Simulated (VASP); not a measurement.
```yaml
crystal:
  lattice:
    - [0.00000, 2.23000, 2.23000]
    - [2.23000, 0.00000, 2.23000]
    - [2.23000, 2.23000, 0.00000]
  atoms:
    - { symbol: Ta, position: [0.00000, 0.00000, 0.00000] }
    - { symbol: C, position: [0.50000, 0.50000, 0.50000] }
```

Computed with PBE GGA, VASP's PBE PAW potentials (set 64) (plane waves; VASP). Numerical set-up: 520 eV cut-off, 13×13×13 Γ-centred mesh, Fermi-Dirac smearing of 0.050 eV, potentials Ta_pv C.

Task: Give the stress tensor in GPa (positive for a compressed cell).

Result: 
```
4.14  0.00  0.00
0.00  4.14  0.00
0.00  0.00  4.14
```
The pressure is its mean diagonal, 4.14 GPa.

The compound is TaC in the rock salt structure. The cell was not relaxed at this level. The run is one of a series of settings (ISMEAR = -1, SIGMA = 0.05 against the base run), some of them coarse on purpose. The electron count is odd and the run is not spin-polarised, which forces a metal.
